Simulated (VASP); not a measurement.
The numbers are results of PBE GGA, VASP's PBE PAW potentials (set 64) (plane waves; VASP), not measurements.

The input files of a VASP run:

KPOINTS:
```
Automatic mesh
0
Gamma
9 9 9
0 0 0
```

INCAR:
```
SYSTEM = NaF
PREC = Accurate
ENCUT = 520
EDIFF = 1E-6
NELM = 100
ALGO = Normal
LREAL = .FALSE.
LASPH = .TRUE.
ISMEAR = 0
SIGMA = 0.05
GGA = PE
LWAVE = .FALSE.
LCHARG = .FALSE.
ISIF = 2
```

### POSCAR
```
NaF
1
    0.0000000000     2.3424280000     2.3034220000
    2.2921480000     0.0000000000     2.3034220000
    2.2921480000     2.3424280000     0.0000000000
Na F
1 1
Direct
  0.0000000000   0.0000000000   0.0000000000
  0.4855660000   0.5144340000   0.5144340000
```

POTCAR, in this order: Na_pv F (PBE.64 set). Program: vasp_std.

Problem. What will the output report for the number of irreducible k-points (NKPTS), number of bands (NBANDS), largest plane-wave count, number of space-group operations, FFT grid (NGX, NGY, NGZ)?

Solution. 
```
Property                                       Value
--------------------------------------  ------------
number of irreducible k-points (NKPTS)           125
number of bands (NBANDS)                          11
largest plane-wave count                         678
number of space-group operations                   4
FFT grid (NGX, NGY, NGZ)                24 × 24 × 24
```

The compound is NaF in the rock salt structure. The cell was not relaxed at this level, atoms are displaced from their ideal sites.
